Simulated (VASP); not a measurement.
# LaP (Fm-3m) in VASP: further runs

Runs on LaP. Level: r2SCAN. Tasks: single point, relaxation of cell and atoms.

Everything below comes from runs of VASP 6.6.1. Logs are shortened: lines on timing, memory, paths and dates and some standing lists are left out, and cuts for length are marked.

## (1) The cell of the first run

Symmetry: Fm-3m, No. 225, cubic system. The conventional cell has a = 6.044 Å, b = 6.044 Å, c = 6.044 Å, α = 90.00°, β = 90.00°, γ = 90.00°. Within 4.0 Å of La (site symmetry m-3m) lie 6 P at 3.02 Å. Within 4.0 Å of P (site symmetry m-3m) lie 6 La at 3.02 Å.

## (2) Single point, r2SCAN

POSCAR reads:

```
LaP
1.0
    0.0000000000      3.0218059316      3.0218059316
    3.0218059316      0.0000000000      3.0218059316
    3.0218059316      3.0218059316      0.0000000000
La P
1 1
Direct
    0.0000000000      0.0000000000      0.0000000000
    0.5000000000      0.5000000000      0.5000000000
```

INCAR.step1 reads:

```
  PREC = Accurate
  ENCUT = 520
  ISMEAR = 1
  SIGMA = 0.05
  LREAL = False
  LASPH = True
  NELM = 80
  NBANDS = 15
  GGA = PE
  ALGO = Normal
  EDIFF = 1E-4
  LWAVE = True
  LCHARG = False
```

INCAR.step2 reads:

```
  PREC = Accurate
  ENCUT = 520
  EDIFF = 1E-6
  ISMEAR = 1
  SIGMA = 0.05
  LREAL = False
  LASPH = True
  NELM = 80
  ALGO = Normal
  ISIF = 2
  LWAVE = False
  LCHARG = False
  METAGGA = R2SCAN
  LMIXTAU = True
  NBANDS = 15
  ISTART = 1
```

KPOINTS reads:

```
regular mesh
0
Gamma
  7 7 7
```

Potentials or basis: VASP PAW PBE potentials, release 64 (La, P).

The run is started by

```console
$ cat potpaw_PBE.64/La/POTCAR potpaw_PBE.64/P/POTCAR > POTCAR
$ cp INCAR.step1 INCAR
$ mpirun -np 1 vasp_std > vasp.out
$ cp INCAR.step2 INCAR
$ mpirun -np 1 vasp_std > vasp.out
```

OUTCAR:

```text
PREC = Accurate
   ENCUT = 520
   EDIFF = 1E-6
   ISMEAR = 1
   LREAL = False
   LASPH = True
   NELM = 80
   ISIF = 2
   METAGGA = R2SCAN
   ISTART = 1

 ion  position               nearest neighbor table
   1  0.000  0.000  0.000-   2 3.02   2 3.02   2 3.02   2 3.02   2 3.02   2 3.02
   2  0.500  0.500  0.500-   1 3.02   1 3.02   1 3.02   1 3.02   1 3.02   1 3.02

  LATTYP: Found a face centered cubic cell.
 ALAT       =     6.0436118632

  Lattice vectors:

 A1 = (   0.0000000000,   3.0218059316,   3.0218059316)
 A2 = (   3.0218059316,   0.0000000000,   3.0218059316)
 A3 = (   3.0218059316,   3.0218059316,   0.0000000000)

Analysis of symmetry for initial positions (statically):
=====================================================================
 Subroutine PRICEL returns:
 Original cell was already a primitive cell.

 Routine SETGRP: Setting up the symmetry group for a
 face centered cubic supercell.

 Subroutine GETGRP returns: Found 48 space group operations
 (whereof 48 operations were pure point group operations)
 out of a pool of 48 trial point group operations.

The static configuration has the point symmetry O_h .

Analysis of symmetry for dynamics (positions and initial velocities):
=====================================================================
 Subroutine PRICEL returns:
 Original cell was already a primitive cell.

 Routine SETGRP: Setting up the symmetry group for a
 face centered cubic supercell.

 Subroutine GETGRP returns: Found 48 space group operations
 (whereof 48 operations were pure point group operations)
 out of a pool of 48 trial point group operations.

The dynamic configuration has the point symmetry O_h .

 Subroutine INISYM returns: Found 48 space group operations
 (whereof 48 operations are pure point group operations),
 and found     1 'primitive' translations

----------------------------------------------------------------------------------------

                                     Primitive cell

  volume of cell :      55.1861

  direct lattice vectors                    reciprocal lattice vectors
     0.000000000  3.021805932  3.021805932    -0.165463968  0.165463968  0.165463968
     3.021805932  0.000000000  3.021805932     0.165463968 -0.165463968  0.165463968
     3.021805932  3.021805932  0.000000000     0.165463968  0.165463968 -0.165463968

  length of vectors
     4.273478931  4.273478931  4.273478931     0.286591999  0.286591999  0.286591999

  position of ions in fractional coordinates (direct lattice)
     0.000000000  0.000000000  0.000000000
     0.500000000  0.500000000  0.500000000

  ion indices of the primitive-cell ions
   primitive index   ion index
[... 82 lines left out ...]
   EMIN   =  10.00;   EMAX   =-10.00  energy-range for DOS
   EFERMI =   0.00;   METHOD = LEGACY
   ISMEAR =     1;   SIGMA  =   0.05  broadening in eV -4-tet -1-fermi 0-gaus
   EFERMI_NEDOS =   21; number of points for ismear=-14 and -15
   IALGO  =     38    algorithm
   IMIX   =      4    mixing-type and parameters
     AMIX     =   0.40;   BMIX     =  1.00
     AMIX_MAG =   1.60;   BMIX_MAG =  1.00
  volume/ion in A,a.u.               =      27.59       186.21
  Fermi-wavevector in a.u.,A,eV,Ry     =   1.083523  2.047562 15.973549  1.174023
  Thomas-Fermi vector in A             =   2.219591
   LORBIT       =      0    0 simple, 1 ext, 2 COOP (PROOUT), +10 PAW based schemes
   METAGGA = R2SCAN    functional components
   LHFCALC =     F    Hartree Fock is set to
   AEXX    =    0.0000 exact exchange contribution
   IVDW    =     0    specifies the selected vdW correction
   LEPSILON=     F    determine dielectric tensor
   LRPA    =     F    only Hartree local field effects (RPA)
 non-spin polarized calculation
 Methfessel and Paxton  Order N= 1 SIGMA  =   0.05
  energy-cutoff  :      520.00
  volume of cell :       55.19
 maximum number of plane-waves:      1498
   NGX = 15   NGY = 15   NGZ = 15

 number of electron      15.9999999 magnetization

 Free energy of the ion-electron system (eV)
  ---------------------------------------------------
  ext. energy  EPLUGINS =         0.00000000
  ---------------------------------------------------
  free energy    TOTEN  =       -42.37374087 eV

  energy without entropy =      -42.37383032  energy(sigma->0) =      -42.37377069

 E-fermi :   6.5225     XC(G=0): -10.1430

 val. band max:        6.4333275299   @ k =   0.0000   0.0000   0.0000
 cond. band min:       6.5664739050   @ k =   0.4286   0.4286   0.0000
 fundamental gap:      0.1331463752
 Fermi energy:         6.5225419753

 k-point     1 :       0.0000    0.0000    0.0000
  band No.  band energies     occupation
      1     -26.5448      2.00000
      2      -9.6334      2.00000
      3      -9.6334      2.00000
      4      -9.6334      2.00000
      5      -3.2056      2.00000
      6       6.4333      2.03009
      7       6.4333      2.03009
      8       6.4333      2.03009
      9       8.4018      0.00000
     10       8.4018      0.00000
     11       8.4018      0.00000
     12       9.2049      0.00000
     13       9.2049      0.00000
     14       9.4568      0.00000
[... 329 lines left out ...]
      2     -10.0098      2.00000
      3      -9.9938      2.00000
      4      -9.8148      2.00000
      5      -2.3923      2.00000
      6       4.5300      2.00000
      7       5.2553      2.00000
      8       5.3005      2.00000
      9       8.6329      0.00000
     10       9.2377      0.00000
     11       9.7746      0.00000
     12       9.8186      0.00000
     13       9.8655      0.00000
     14       9.9515      0.00000
     15       9.9998      0.00000

------------------------ aborting loop because EDIFF is reached ----------------------------------------

  FORCE on cell =-STRESS in cart. coord.  units (eV):
  Direction    XX          YY          ZZ          XY          YZ          ZX
  --------------------------------------------------------------------------------------
  -------------------------------------------------------------------------------------
  Total        0.3299814      0.3299814      0.3299814      0.0000000      0.0000000     -0.0000000
  in kB        9.5801075      9.5801075      9.5801075      0.0000000      0.0000000     -0.0000000
  external PRESSURE =       9.5801075 kB  Pullay stress =       0.0000000 kB

 VOLUME and BASIS-vectors are now :
 -----------------------------------------------------------------------------
  energy-cutoff  :      520.00
  volume of cell :       55.19
      direct lattice vectors                 reciprocal lattice vectors
     0.000000000  3.021805932  3.021805932    -0.165463968  0.165463968  0.165463968
     3.021805932  0.000000000  3.021805932     0.165463968 -0.165463968  0.165463968
     3.021805932  3.021805932  0.000000000     0.165463968  0.165463968 -0.165463968

 POSITION                                       TOTAL-FORCE (eV/Angst)
 -----------------------------------------------------------------------------------
      0.00000      0.00000      0.00000        -0.000000      0.000000      0.000000
      3.02181      3.02181      3.02181         0.000000     -0.000000     -0.000000
 -----------------------------------------------------------------------------------
    total drift:                                0.000000     -0.000000      0.000000

  FREE ENERGIE OF THE ION-ELECTRON SYSTEM (eV)
  ---------------------------------------------------
  free  energy   TOTEN  =       -42.3737408672 eV

  energy  without entropy=      -42.3738303245  energy(sigma->0) =      -42.37377069
```

OUTCAR.step1:

```text
PREC = Accurate
   ENCUT = 520
   ISMEAR = 1
   LREAL = False
   LASPH = True
[... 574 lines left out ...]
      0.00000      0.00000      0.00000        -0.000000      0.000000      0.000000
      3.02181      3.02181      3.02181         0.000000     -0.000000     -0.000000
 -----------------------------------------------------------------------------------
    total drift:                                0.000000     -0.000000     -0.000000

  FREE ENERGIE OF THE ION-ELECTRON SYSTEM (eV)
  ---------------------------------------------------
  free  energy   TOTEN  =       -13.4467665871 eV

  energy  without entropy=      -13.4465463931  energy(sigma->0) =      -13.44669319
```

Wall time 1.9 min (1 thread of Intel Xeon 8259CL, shared host); peak memory 0.2 GiB.

What came out:

```
Free energy            : -42.3737 eV
Pressure               : 1.0 GPa
Band gap on the k mesh : 0.13 eV (least direct gap 0.40 eV)
```

Caveat: semilocal functionals underestimate gaps, and a narrow one can read as zero; the PAW data sets were made with another functional, which shifts forces and pressure a little; spin-orbit coupling is left out, which moves the levels of the heavy elements; an odd mesh through Γ misses points on the zone boundary, where band edges can lie.

## (3) Single point, r2SCAN

This run uses another cell than the first one, of 28.01 Å³/atom.

POSCAR reads:

```
LaP
1.0
    0.0000000000      3.0370678366      3.0370678366
    3.0370678366      0.0000000000      3.0370678366
    3.0370678366      3.0370678366      0.0000000000
La P
1 1
Direct
    0.0000000000      0.0000000000      0.0000000000
    0.5000000000      0.5000000000      0.5000000000
```

INCAR.step1 reads:

```
SYSTEM = LaP
ALGO     = Normal         ! electronic algorithm
EDIFF    = 1E-4           ! SCF threshold, eV
ENCUT    = 520            ! plane-wave cutoff, eV
GGA      = PE             ! functional
ISMEAR   = 1              ! smearing method
LASPH    = .TRUE.         ! aspherical terms in the spheres
LCHARG   = .FALSE.        ! write CHGCAR
LREAL    = .FALSE.        ! projectors in reciprocal space
LWAVE    = .TRUE.         ! write WAVECAR
NBANDS   = 15             ! bands
NELM     = 80             ! most SCF steps
PREC     = Accurate       ! precision mode
SIGMA    = 0.0239         ! smearing width, eV
```

INCAR.step2 reads:

```
SYSTEM = LaP
ALGO     = Normal         ! electronic algorithm
EDIFF    = 1E-6           ! SCF threshold, eV
ENCUT    = 520            ! plane-wave cutoff, eV
ISIF     = 2              ! what is computed and relaxed
ISMEAR   = 1              ! smearing method
ISTART   = 1            
LASPH    = .TRUE.         ! aspherical terms in the spheres
LCHARG   = .TRUE.         ! write CHGCAR
LELF     = .TRUE.         ! ELF
LMIXTAU  = .TRUE.       
LREAL    = .FALSE.        ! projectors in reciprocal space
LVHAR    = .TRUE.       
LWAVE    = .FALSE.        ! write WAVECAR
METAGGA  = R2SCAN         ! meta-GGA
NBANDS   = 15             ! bands
NELM     = 80             ! most SCF steps
PREC     = Accurate       ! precision mode
SIGMA    = 0.0239         ! smearing width, eV
```

KPOINTS reads:

```
k-points
0
G
  7 7 7
  0 0 0
```

Potentials or basis: VASP PAW PBE potentials, release 64 (La, P).

The run is started by

```console
$ cat potpaw_PBE.64/La/POTCAR potpaw_PBE.64/P/POTCAR > POTCAR
$ cp INCAR.step1 INCAR
$ mpirun -np 1 vasp_std > vasp.out
$ cp INCAR.step2 INCAR
$ mpirun -np 1 vasp_std > vasp.out
```

Wall time 2.3 min (1 thread of Intel Xeon 8259CL, shared host); peak memory 0.2 GiB.

It converged, with:

```
Free energy            : -42.3757 eV
Pressure               : -0.2 GPa
Band gap on the k mesh : 0.17 eV (least direct gap 0.45 eV)
```

Levels at points of the mesh, in eV from the valence-band top:
```tsv
k point	band 4	band 5	band 6	band 7	band 8	band 9	band 10	band 11	band 12	band 13
(0.00, 0.00, 0.00)	-16.12	-9.60	0.00	0.00	0.00	1.97	1.97	1.97	2.76	2.76
```

Caveat: semilocal functionals underestimate gaps, and a narrow one can read as zero; the PAW data sets were made with another functional, which shifts forces and pressure a little; spin-orbit coupling is left out, which moves the levels of the heavy elements; an odd mesh through Γ misses points on the zone boundary, where band edges can lie.

## (4) Single point, r2SCAN

This run uses another cell than the first one, of 28.43 Å³/atom.

POSCAR reads:

```
LaP
1.0
    0.0000000000      3.0521778756      3.0521778756
    3.0521778756      0.0000000000      3.0521778756
    3.0521778756      3.0521778756      0.0000000000
La P
1 1
Direct
    0.0000000000      0.0000000000      0.0000000000
    0.5000000000      0.5000000000      0.5000000000
```

INCAR.step1 reads:

```
ALGO = Normal
EDIFF = 1E-4
ENCUT = 520
GGA = PE
ISMEAR = 1
LASPH = True
LCHARG = False
LREAL = False
LWAVE = True
NBANDS = 15
NELM = 60
PREC = Accurate
SIGMA = 0.0289
```

INCAR.step2 reads:

```
ALGO = Normal
EDIFF = 1E-6
ENCUT = 520
ISIF = 2
ISMEAR = 1
ISTART = 1
LASPH = True
LCHARG = True
LELF = True
LMIXTAU = True
LREAL = False
LVHAR = True
LWAVE = False
METAGGA = R2SCAN
NBANDS = 15
NELM = 60
PREC = Accurate
SIGMA = 0.0289
```

KPOINTS reads:

```
k-points
0
Gamma
  7 7 7
```

The run is started by

```console
$ cat potpaw_PBE.64/La/POTCAR potpaw_PBE.64/P/POTCAR > POTCAR
$ cp INCAR.step1 INCAR
$ mpirun -np 1 vasp_std > vasp.out
$ cp INCAR.step2 INCAR
$ mpirun -np 1 vasp_std > vasp.out
```

Run time: 2 min. Hardware: 1 thread of Intel Xeon 8259CL, shared host; peak memory 0.2 GiB.

The run converged. Its results:

```yaml
Free_energy: -42.3717 eV
Pressure: -1.3 GPa
Band_gap_on_the_k_mesh: 0.20 eV (least direct gap 0.49 eV)
```

Levels at points of the mesh, in eV from the valence-band top:
```
           k point  band 4  band 5  band 6  band 7  band 8  band 9  band 10  band 11  band 12  band 13
(0.00, 0.00, 0.00)  -16.18   -9.57    0.00    0.00    0.00    1.98     1.98     1.98     2.74     2.74
```

Caveat: semilocal functionals underestimate gaps, and a narrow one can read as zero; the PAW data sets were made with another functional, which shifts forces and pressure a little; spin-orbit coupling is left out, which moves the levels of the heavy elements; an odd mesh through Γ misses points on the zone boundary, where band edges can lie.

## (5) Relaxation of cell and atoms, r2SCAN

This run uses another cell than the first one, of 28.01 Å³/atom.

POSCAR reads:

```
LaP
1.0
    0.0000000000      3.0370678366      3.0370678366
    3.0370678366      0.0000000000      3.0370678366
    3.0370678366      3.0370678366      0.0000000000
La P
1 1
Direct
    0.0000000000      0.0000000000      0.0000000000
    0.5000000000      0.5000000000      0.5000000000
```

INCAR.step1 reads:

```
SYSTEM = LaP
PREC = Accurate ; ENCUT = 600
ISMEAR = 1 ; SIGMA = 0.0239
LREAL = .FALSE. ; LASPH = .TRUE.
NELM = 100 ; GGA = PE
ALGO = Normal ; EDIFF = 1E-4
LWAVE = .TRUE. ; LCHARG = .FALSE.
```

INCAR.step2 reads:

```
SYSTEM = LaP
PREC = Accurate ; ENCUT = 600
EDIFF = 1E-7 ; ISMEAR = 1
SIGMA = 0.0239 ; LREAL = .FALSE.
LASPH = .TRUE. ; NELM = 100
ALGO = Normal ; ISIF = 3
LWAVE = .FALSE. ; LCHARG = .FALSE.
METAGGA = R2SCAN ; LMIXTAU = .TRUE.
IBRION = 2 ; NSW = 80
EDIFFG = -0.03 ; ISTART = 1
```

KPOINTS reads:

```
regular mesh
0
G
  7 7 7
  0 0 0
```

The run is started by

```console
$ cat potpaw_PBE.64/La/POTCAR potpaw_PBE.64/P/POTCAR > POTCAR
$ cp INCAR.step1 INCAR
$ mpirun -np 1 vasp_std > vasp.out
$ cp INCAR.step2 INCAR
$ mpirun -np 1 vasp_std > vasp.out
```

Run time: 8.8 min. Hardware: 1 thread of Intel Xeon 8259CL, shared host; peak memory 0.25 GiB.

The run converged. Its results:

| Quantity | Value |
| --- | --- |
| Free energy | -42.3761 eV |
| Relaxed volume | 27.93 Å³/atom |
| Relaxed cell | a = 4.291 Å, b = 4.291 Å, c = 4.291 Å, α = 60.00°, β = 60.00°, γ = 60.00° |
| Space group after relaxing (to 0.1 Å) | Fm-3m (No. 225) |
| Energy gained by relaxing | 0.1 meV/atom |
| Ionic steps | 3 |
| Pressure after relaxing | 0.0 GPa |
| Band gap on the k mesh | 0.16 eV (least direct gap 0.44 eV) |

Step by step:
```csv
step,energy change (eV),largest force (eV/Å),pressure (GPa),volume (Å³)
1,0.0000,0.0000,-0.22,56.03
2,0.0000,0.0000,0.21,55.71
3,-0.0001,0.0000,0.00,55.86
```

Final structure:
```
CELL_PARAMETERS angstrom
0.00000 3.03405 3.03405
3.03405 0.00000 3.03405
3.03405 3.03405 0.00000
ATOMIC_POSITIONS crystal
La 0.00000 0.00000 0.00000
P 0.50000 0.50000 0.50000
```

Levels at points of the mesh, in eV from the valence-band top:
| k point | band 6 | band 7 | band 8 | band 9 | band 10 | band 11 |
| --- | --- | --- | --- | --- | --- | --- |
| (0.00, 0.00, 0.00) | 0.00 | 0.00 | 0.00 | 1.97 | 1.97 | 1.97 |

Caveat: semilocal functionals underestimate gaps, and a narrow one can read as zero; the PAW data sets were made with another functional, which shifts forces and pressure a little; spin-orbit coupling is left out, which moves the levels of the heavy elements; an odd mesh through Γ misses points on the zone boundary, where band edges can lie.

## (6) Overview

| task | cell | cutoff (eV) | smearing | gap on the mesh (eV) | pressure (GPa) |
| --- | --- | --- | --- | --- | --- |
| single point | a = 4.273 Å, angles 60.0°, 2 atoms | 520 | methfessel-paxton 0.05 eV | 0.13 | 1.0 |
| single point | a = 4.295 Å, angles 60.0°, 2 atoms | 520 | methfessel-paxton 0.0239 eV | 0.17 | -0.2 |
| single point | a = 4.316 Å, angles 60.0°, 2 atoms | 520 | methfessel-paxton 0.0289 eV | 0.20 | -1.3 |
| relaxation of cell and atoms | relaxed from a = 4.295 Å, angles 60.0°, 2 atoms | 600 | methfessel-paxton 0.0239 eV | 0.16 | 0.0 |

Alike in all rows: level r2SCAN; potentials or basis VASP PAW PBE potentials, release 64 (La, P); no spin polarisation; k mesh 7 × 7 × 7.

Caveats: semilocal functionals underestimate gaps, and a narrow one can read as zero; the PAW data sets were made with another functional, which shifts forces and pressure a little; spin-orbit coupling is left out, which moves the levels of the heavy elements; an odd mesh through Γ misses points on the zone boundary, where band edges can lie.

Absolute energies hang on the potentials; compare differences alone.
